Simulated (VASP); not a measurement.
A run of VASP 6.6.1:

INCAR

```
PREC = Accurate
ENCUT = 520
EDIFF = 1E-6
ISMEAR = -1
SIGMA = 0.02
LREAL = F
LASPH = T
NELM = 100
ALGO = Fast
ISIF = 2
LWAVE = F
LCHARG = T
GGA = PE
LELF = T
LVHAR = T
NBANDS = 15
```

File KPOINTS:

```
Automatic mesh
0
Gamma
  6 6 6
```

POSCAR

```
YSb
1.0
    0.0191426095      3.4752633710      3.4752633710
    3.4752633710      0.0191426095      3.4752633710
    3.4752633710      3.4752633710      0.0191426095
Y Sb
1 1
Direct
    0.0006023252      0.0006023252      0.0006023252
    0.2493976748      0.2493976748      0.2493976748
```

Potentials or basis: VASP PAW PBE potentials, release 64 (Y_sv, Sb).

The run is started by

```console
$ cat potpaw_PBE.64/Y_sv/POTCAR potpaw_PBE.64/Sb/POTCAR > POTCAR
$ mpirun -np 1 vasp_std > vasp.out
```

Hardware: 1 thread of Intel(R) Xeon(R) 6975P-C (Granite Rapids), with other jobs on the host.

Estimate the wall time of this run.

It took 51 s on 1 thread of Intel(R) Xeon(R) 6975P-C (Granite Rapids) (shared host), peak memory 0.28 GiB. Counts: scf iterations 21, k points 32.
